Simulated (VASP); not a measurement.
# NbTeS in VASP: a series of runs

One slab, NbTeS, is run at these levels: PBE+D3(BJ); tasks: single point.

Everything below comes from runs of VASP 6.6.1. Logs are shortened: lines on timing, memory, paths and dates and some standing lists are left out, and cuts for length are marked.

## Step 1: The structure

The cell holds a slab with vacuum, 3 atoms: a = 3.488 Å, b = 3.488 Å, c = 32.000 Å, α = 90.00°, β = 90.00°, γ = 120.00°.

The cell was built by a generator and needn't be a form met in nature.

## Step 2: Single point, PBE+D3(BJ)

INCAR

```
ALGO     = Fast           # electronic algorithm
DIPOL    = 0.5 0.5 0.500
EDIFF    = 1E-6           # SCF threshold, eV
ENCUT    = 520            # plane-wave cutoff, eV
GGA      = PE             # functional
IDIPOL   = 3            
ISIF     = 2              # what is computed and relaxed
ISMEAR   = 0              # smearing method
IVDW     = 12             # dispersion correction
LASPH    = True           # aspherical terms in the spheres
LCHARG   = False          # write CHGCAR
LDIPOL   = True         
LREAL    = False          # projectors in reciprocal space
LWAVE    = False          # write WAVECAR
NBANDS   = 20             # bands
NELM     = 100            # most SCF steps
PREC     = Accurate       # precision mode
SIGMA    = 0.1            # smearing width, eV
```

KPOINTS

```
k-points
0
Gamma
  15 15 1
```

POSCAR

```
NbTeS
1.0
    3.4877320497      0.0000000000      0.0000000000
   -1.7438660248      3.0204645567      0.0000000000
    0.0000000000      0.0000000000     32.0000000000
Nb S Te
1 1 1
Direct
    0.0000000000      0.0000000000      0.5057028446
    0.3333333333      0.6666666667      0.5499261697
    0.3333333333      0.6666666667      0.4443709857
```

Potentials or basis: VASP PAW PBE potentials, release 64 (Nb_sv, S, Te).

Launch:

```
$ cat potpaw_PBE.64/Nb_sv/POTCAR potpaw_PBE.64/S/POTCAR potpaw_PBE.64/Te/POTCAR > POTCAR
$ mpirun -np 1 vasp_std > vasp.out
```

OUTCAR:

```text
EDIFF = 1E-6
   ENCUT = 520
   GGA = PE
   ISIF = 2
   ISMEAR = 0
   IVDW = 12
   LASPH = True
   LREAL = False
   NELM = 100
   PREC = Accurate
 IVDW          = 12

 ion  position               nearest neighbor table
   1  0.000  0.000  0.506-   2 2.46   2 2.46   2 2.46   3 2.81   3 2.81   3 2.81
   2  0.333  0.667  0.550-   1 2.46   1 2.46   1 2.46
   3  0.333  0.667  0.444-   1 2.81   1 2.81   1 2.81

  LATTYP: Found a hexagonal cell.
 ALAT       =     3.4877320497
 C/A-ratio  =     9.1750167570

  Lattice vectors:

 A1 = (   3.4877320497,   0.0000000000,   0.0000000000)
 A2 = (  -1.7438660248,   3.0204645567,   0.0000000000)
 A3 = (   0.0000000000,   0.0000000000,  32.0000000000)

Analysis of symmetry for initial positions (statically):
=====================================================================
 Subroutine PRICEL returns:
 Original cell was already a primitive cell.

 Routine SETGRP: Setting up the symmetry group for a
 hexagonal supercell.

 Subroutine GETGRP returns: Found  6 space group operations
 (whereof  6 operations were pure point group operations)
 out of a pool of 24 trial point group operations.

The static configuration has the point symmetry C_3v.

Analysis of symmetry for dynamics (positions and initial velocities):
=====================================================================
 Subroutine PRICEL returns:
 Original cell was already a primitive cell.

 Routine SETGRP: Setting up the symmetry group for a
 hexagonal supercell.

 Subroutine GETGRP returns: Found  6 space group operations
 (whereof  6 operations were pure point group operations)
 out of a pool of 24 trial point group operations.

The dynamic configuration has the point symmetry C_3v.

 Subroutine INISYM returns: Found  6 space group operations
 (whereof  6 operations are pure point group operations),
 and found     1 'primitive' translations

----------------------------------------------------------------------------------------

                                     Primitive cell

  volume of cell :     337.1063

  direct lattice vectors                    reciprocal lattice vectors
     3.487732050  0.000000000  0.000000000     0.286719274  0.165537450  0.000000000
    -1.743866025  3.020464557  0.000000000     0.000000000  0.331074900  0.000000000
     0.000000000  0.000000000 32.000000000     0.000000000  0.000000000  0.031250000

  length of vectors
     3.487732050  3.487732050 32.000000000     0.331074900  0.331074900  0.031250000

  position of ions in fractional coordinates (direct lattice)
     0.000000000  0.000000000  0.505702845
     0.333333333  0.666666667  0.549926170
     0.333333333  0.666666667  0.444370986

  ion indices of the primitive-cell ions
   primitive index   ion index
                 1           1
                 2           2
                 3           3

----------------------------------------------------------------------------------------

 KPOINTS: k-points

Automatic generation of k-mesh.
 Grid dimensions read from file:
 generate k-points for:   15   15    1

 Generating k-lattice:

  Cartesian coordinates                     Fractional coordinates (reciprocal lattice)
     0.019114618  0.011035830  0.000000000     0.066666667  0.000000000  0.000000000
     0.000000000  0.022071660  0.000000000     0.000000000  0.066666667  0.000000000
     0.000000000  0.000000000  0.031250000     0.000000000  0.000000000  1.000000000

  Length of vectors
     0.022071660  0.022071660  0.031250000

  Shift w.r.t. Gamma in fractional coordinates (k-lattice)
     0.000000000  0.000000000  0.000000000

 Subroutine IBZKPT returns following result:
 ===========================================

 Found     27 irreducible k-points:

 Following reciprocal coordinates:
            Coordinates               Weight
  0.000000  0.000000  0.000000      1.000000
  0.066667  0.000000  0.000000      6.000000
  0.133333  0.000000  0.000000      6.000000
  0.200000  0.000000  0.000000      6.000000
  0.266667  0.000000  0.000000      6.000000
  0.333333  0.000000  0.000000      6.000000
[... 16 lines left out ...]
  0.333333  0.200000  0.000000     12.000000
  0.400000  0.200000  0.000000      6.000000
 [... further k-points ...]
   k-points           NKPTS =     27   k-points in BZ     NKDIM =     27   number of bands    NBANDS=     20
   number of dos      NEDOS =    301   number of ions     NIONS =      3
   total plane-waves  NPLWV = 188160
   dimension x,y,z NGX =    28 NGY =   28 NGZ =  240
   dimension x,y,z NGXF=    56 NGYF=   56 NGZF=  480
   ions per type =               1   1   1
   NGX,Y,Z   is equivalent  to a cutoff of  13.35, 13.35, 12.47 a.u.
   NGXF,Y,Z  is equivalent  to a cutoff of  26.69, 26.69, 24.94 a.u.
 SYSTEM =  unknown system
   PREC   = accura    normal or accurate (medium, high low for compatibility)
   ISTART =      0    job   : 0-new  1-cont  2-samecut
   ICHARG =      2    charge: 1-file 2-atom 10-const
   ISPIN  =      1    spin polarized calculation?
   LNONCOLLINEAR =      F non collinear calculations
   LSORBIT =      F    spin-orbit coupling
   LASPH  =      T    aspherical Exc in radial PAW
   ENCUT  =  520.0 eV  38.22 Ry    6.18 a.u.   6.48  6.48 59.50*2*pi/ulx,y,z
   NELM   =    100;   NELMIN=  2; NELMDL= -5     # of ELM steps
   EDIFF  = 0.1E-05   stopping-criterion for ELM
   LREAL  =      F    real-space projection
   EDIFFG = 0.1E-04   stopping-criterion for IOM
   NSW    =      0    number of steps for IOM
   IBRION =     -1    ionic relax: 0-MD 1-quasi-New 2-CG
   NFREE  =      0    steps in history (QN), initial steepest desc. (CG)
   ISIF   =      2    stress and relaxation
   ISYM   =      2    0-nonsym 1-usesym 2-fastsym
   POTIM  = 0.5000    time-step for ionic-motion
   TEBEG  =    0.0;   TEEND  =   0.0 temperature during run
   PSTRESS=    0.0 pullay stress
   NELECT =      25.0000    total number of electrons
   NUPDOWN=      -1.0000    fix difference up-down
   EMIN   =  10.00;   EMAX   =-10.00  energy-range for DOS
   EFERMI =   0.00;   METHOD = LEGACY
   ISMEAR =     0;   SIGMA  =   0.10  broadening in eV -4-tet -1-fermi 0-gaus
   EFERMI_NEDOS =   21; number of points for ismear=-14 and -15
   IALGO  =     68    algorithm
   IMIX   =      4    mixing-type and parameters
     AMIX     =   0.40;   BMIX     =  1.00
     AMIX_MAG =   1.60;   BMIX_MAG =  1.00
  volume/ion in A,a.u.               =     112.37       758.30
  Fermi-wavevector in a.u.,A,eV,Ry     =   0.687806  1.299765  6.436603  0.473077
  Thomas-Fermi vector in A             =   1.768426
   LORBIT       =      0    0 simple, 1 ext, 2 COOP (PROOUT), +10 PAW based schemes
   GGA     = PE    functional components
   LHFCALC =     F    Hartree Fock is set to
   AEXX    =    0.0000 exact exchange contribution
   IVDW    =    12    specifies the selected vdW correction
   LEPSILON=     F    determine dielectric tensor
   LRPA    =     F    only Hartree local field effects (RPA)
 non-spin polarized calculation
 RMM-DIIS sequential band-by-band and
 Gauss-broadening in eV      SIGMA  =   0.10
  energy-cutoff  :      520.00
  volume of cell :      337.11
 maximum number of plane-waves:      9155
 NGX is ok and might be reduce to    28
   NGX = 13   NGY = 13   NGZ =119

 number of electron      24.9999999 magnetization

 dipolmoment           0.000000      0.000000      0.037002 electrons x Angstroem

 Free energy of the ion-electron system (eV)
  ---------------------------------------------------
  ext. energy  EPLUGINS =         0.00000000
  ---------------------------------------------------
  free energy    TOTEN  =       -19.67745052 eV

  energy without entropy =      -19.65545383  energy(sigma->0) =      -19.66645217

 E-fermi :  -2.6785     XC(G=0):  -2.4818

 val. band max:       -2.7162181234   @ k =   0.3333   0.1333   0.0000
 cond. band min:      -2.6725013775   @ k =   0.2000   0.1333   0.0000
 fundamental gap:      0.0437167459
 Fermi energy:        -2.6784730783

 k-point     1 :       0.0000    0.0000    0.0000
  band No.  band energies     occupation
      1     -57.7398      2.00000
      2     -33.8431      2.00000
      3     -33.7204      2.00000
      4     -33.7204      2.00000
      5     -15.9943      2.00000
      6     -14.5848      2.00000
[... 12 lines left out ...]
     19       2.2688      0.00000
     20       2.5712      0.00000

 k-point     2 :       0.0667    0.0000    0.0000
  band No.  band energies     occupation
      1     -57.7389      2.00000
      2     -33.8409      2.00000
      3     -33.7310      2.00000
      4     -33.7228      2.00000
      5     -15.9509      2.00000
      6     -14.5439      2.00000
[... 12 lines left out ...]
     19       2.4216      0.00000
     20       2.6166      0.00000

 k-point     3 :       0.1333    0.0000    0.0000
  band No.  band energies     occupation
      1     -57.7365      2.00000
      2     -33.8348      2.00000
      3     -33.7608      2.00000
      4     -33.7295      2.00000
      5     -15.8286      2.00000
      6     -14.4203      2.00000
[... 12 lines left out ...]
     19       2.6853      0.00000
     20       2.7957      0.00000

 k-point     4 :       0.2000    0.0000    0.0000
  band No.  band energies     occupation
      1     -57.7329      2.00000
      2     -33.8268      2.00000
      3     -33.8036      2.00000
      4     -33.7395      2.00000
      5     -15.6505      2.00000
      6     -14.2128      2.00000
[... 429 lines left out ...]
 k-point    23 :       0.3333    0.2000    0.0000
  band No.  band energies     occupation
      1     -57.7192      2.00000
      2     -33.9298      2.00000
      3     -33.8210      2.00000
      4     -33.7892      2.00000
      5     -15.0059      2.00000
      6     -12.9185      2.00000
[... 12 lines left out ...]
     19       4.5947      0.00000
     20       5.1080      0.00000

 k-point    24 :       0.4000    0.2000    0.0000
  band No.  band energies     occupation
      1     -57.7185      2.00000
      2     -33.9346      2.00000
      3     -33.8264      2.00000
      4     -33.7874      2.00000
      5     -14.9756      2.00000
      6     -12.8166      2.00000
[... 12 lines left out ...]
     19       4.5909      0.00000
     20       5.1938      0.00000

 [... further k-points ...]

------------------------ aborting loop because EDIFF is reached ----------------------------------------

 vacuum level on the upper side and lower side of the slab       (xc-potential included)         0.103        -0.533

 Edisp (eV)   -1.04011

 E8    (eV) :    -0.4892

  FORCE on cell =-STRESS in cart. coord.  units (eV):
  Direction    XX          YY          ZZ          XY          YZ          ZX
  --------------------------------------------------------------------------------------
  -------------------------------------------------------------------------------------
  Total      -0.10318    -0.10318    -0.06365    -0.00000     0.00000     0.00000
  in kB      -0.49038    -0.49038    -0.30250    -0.00000     0.00000     0.00000
  external pressure =       -0.43 kB  Pullay stress =        0.00 kB

 VOLUME and BASIS-vectors are now :
 -----------------------------------------------------------------------------
  energy-cutoff  :      520.00
  volume of cell :      337.11
      direct lattice vectors                 reciprocal lattice vectors
     3.487732050  0.000000000  0.000000000     0.286719274  0.165537450  0.000000000
    -1.743866025  3.020464557  0.000000000     0.000000000  0.331074900  0.000000000
     0.000000000  0.000000000 32.000000000     0.000000000  0.000000000  0.031250000

 POSITION                                       TOTAL-FORCE (eV/Angst)
 -----------------------------------------------------------------------------------
      0.00000      0.00000     16.18249         0.000000     -0.000000      0.018239
     -0.00000      2.01364     17.59764        -0.000000     -0.000000     -0.021676
     -0.00000      2.01364     14.21987        -0.000000      0.000000      0.003437
 -----------------------------------------------------------------------------------
    total drift:                                0.000000     -0.000000     -0.000368

  FREE ENERGIE OF THE ION-ELECTRON SYSTEM (eV)
  ---------------------------------------------------
  free  energy   TOTEN  =       -20.7175608407 eV

  energy  without entropy=      -20.6955641535  energy(sigma->0) =      -20.70656250

 vacuum level on the upper side and lower side of the slab         2.649         2.003
```

Wall time 5.5 min (1 thread of Intel Xeon 6975P-C (Granite Rapids), shared host); peak memory 0.59 GiB.

What came out:

- Free energy: -20.7176 eV
- Largest force: 0.022 eV/Å
- Band gap on the k mesh: none (metal or under the smearing width)
- Dispersion energy per atom: -0.347 eV

Forces in eV/Å, atoms in the order of the input:
```
Nb   0.000  0.000  0.018
S    0.000  0.000 -0.022
Te   0.000  0.000  0.003
```

Levels at points of the mesh, in eV from the Fermi level:
```tsv
k point	band 9	band 10	band 11	band 12	band 13	band 14	band 15	band 16
(0.00, 0.00, 0.00)	-2.78	-2.05	-0.42	-0.42	0.85	2.87	2.87	3.45
```

The run has no spin-orbit coupling, so splittings on Te are missing.

## Step 3: Single point, PBE+D3(BJ)

INCAR

```
SYSTEM = NbTeS
PREC = Accurate
ENCUT = 520
EDIFF = 1E-7
ISMEAR = 0
SIGMA = 0.1
LREAL = .False.
LASPH = .True.
NELM = 100
ALGO = Fast
ISIF = 2
LWAVE = .False.
LCHARG = .False.
LDIPOL = .True.
IDIPOL = 3
DIPOL = 0.5 0.5 0.500
GGA = PE
IVDW = 12
NBANDS = 20
```

KPOINTS

```
Automatic mesh
0
Gamma
  15 15 1
  0 0 0
```

POSCAR

```
NbTeS
1.0
    3.4882744313      0.0000000000      0.0000000000
   -1.7441372156      3.0209342728      0.0000000000
    0.0000000000      0.0000000000     32.0000000000
Nb S Te
1 1 1
Direct
    0.0000000000      0.0000000000      0.5057405289
    0.3333333333      0.6666666667      0.5498740074
    0.3333333333      0.6666666667      0.4443854637
```

Potentials or basis: VASP PAW PBE potentials, release 64 (Nb_sv, S, Te).

Launch:

```
$ cat potpaw_PBE.64/Nb_sv/POTCAR potpaw_PBE.64/S/POTCAR potpaw_PBE.64/Te/POTCAR > POTCAR
$ mpirun -np 1 vasp_std > vasp.out
```

It took 7.3 min on 1 thread of Intel Xeon 6975P-C (Granite Rapids), shared host; peak memory 0.58 GiB.

It converged, with:

```
Free energy                : -20.7176 eV
Largest force              : 0.013 eV/Å
Band gap on the k mesh     : none (metal or under the smearing width)
Dispersion energy per atom : -0.347 eV
```

Forces in eV/Å, atoms in the order of the input:
```
Nb   0.000  0.000 -0.013
S    0.000  0.000  0.005
Te   0.000  0.000  0.008
```

Levels at points of the mesh, in eV from the Fermi level:
| k point | band 8 | band 9 | band 10 | band 11 | band 12 | band 13 | band 14 | band 15 | band 16 | band 17 |
| --- | --- | --- | --- | --- | --- | --- | --- | --- | --- | --- |
| (0.00, 0.00, 0.00) | -2.80 | -2.80 | -2.05 | -0.42 | -0.42 | 0.86 | 2.88 | 2.88 | 3.45 | 3.45 |

Spin-orbit coupling is left out, which matters for the levels of Te.

## Step 4: Single point, PBE+D3(BJ) (biaxial strain +0.040, atoms relaxed)

INCAR

```
SYSTEM = NbTeS
ALGO     = Fast           ! electronic algorithm
DIPOL    = 0.5 0.5 0.500
EDIFF    = 1E-6           ! SCF threshold, eV
ENCUT    = 520            ! plane-wave cutoff, eV
GGA      = PE             ! functional
IDIPOL   = 3            
ISIF     = 2              ! what is computed and relaxed
ISMEAR   = 0              ! smearing method
IVDW     = 12             ! dispersion correction
LASPH    = .TRUE.         ! aspherical terms in the spheres
LCHARG   = .TRUE.         ! write CHGCAR
LDIPOL   = .TRUE.       
LELF     = .TRUE.         ! ELF
LREAL    = .FALSE.        ! projectors in reciprocal space
LVACPOTAV= .TRUE.       
LVHAR    = .TRUE.       
LWAVE    = .FALSE.        ! write WAVECAR
NBANDS   = 20             ! bands
NELM     = 100            ! most SCF steps
PREC     = Accurate       ! precision mode
SIGMA    = 0.1            ! smearing width, eV
```

KPOINTS

```
k-points
0
G
  15 15 1
  0 0 0
```

POSCAR

```
NbTeS
1.0
    3.6272413317      0.0000000000      0.0000000000
   -1.8136206658      3.1412831389      0.0000000000
    0.0000000000      0.0000000000     32.0000000000
Nb S Te
1 1 1
Direct
    0.0000000000      0.0000000000      0.5059953823
    0.3333333333      0.6666666667      0.5481500125
    0.3333333333      0.6666666667      0.4458546052
```

Launch:

```
$ cat potpaw_PBE.64/Nb_sv/POTCAR potpaw_PBE.64/S/POTCAR potpaw_PBE.64/Te/POTCAR > POTCAR
$ mpirun -np 1 vasp_std > vasp.out
```

Run time: 5.6 min. Hardware: 1 thread of Intel Xeon 6975P-C (Granite Rapids), shared host; peak memory 0.61 GiB.

The run converged. Its results:

```
Free energy                     : -20.6021 eV
Largest force                   : 0.019 eV/Å
Band gap on the k mesh          : none (metal or under the smearing width)
Dispersion energy per atom      : -0.323 eV
Work function of the upper face : 5.56 eV
Work function of the lower face : 5.07 eV
```

Forces on the atoms (eV/Å):
```
Nb   0.000  0.000  0.018
S    0.000  0.000 -0.019
Te   0.000  0.000  0.001
```

Levels at points of the mesh, in eV from the Fermi level:
| k point | band 10 | band 11 | band 12 | band 13 | band 14 | band 15 |
| --- | --- | --- | --- | --- | --- | --- |
| (0.00, 0.00, 0.00) | -1.61 | -0.67 | -0.67 | 1.13 | 2.66 | 2.66 |

## Step 5: Summary

```tsv
cell	further INCAR settings	gap on the mesh (eV)	largest force (eV/Å)
P3m1, 112.37 Å³/atom	ALGO = Fast; EDIFF = 1e-06; NBANDS = 20	none	0.02
P3m1, 112.4 Å³/atom	ALGO = Fast; EDIFF = 1e-07; NBANDS = 20	none	0.01
biaxial strain +0.040, atoms relaxed	ALGO = Fast; EDIFF = 1e-06; NBANDS = 20	none	0.02
```

Alike in all rows: task single point; level PBE+D3(BJ); potentials or basis VASP PAW PBE potentials, release 64 (Nb_sv, S, Te); no spin polarisation; k mesh 15 × 15 × 1; cutoff (eV) 520; smearing gaussian 0.1 eV.

Total energies depend on the potentials used, so only differences within one code and one set of settings carry meaning.
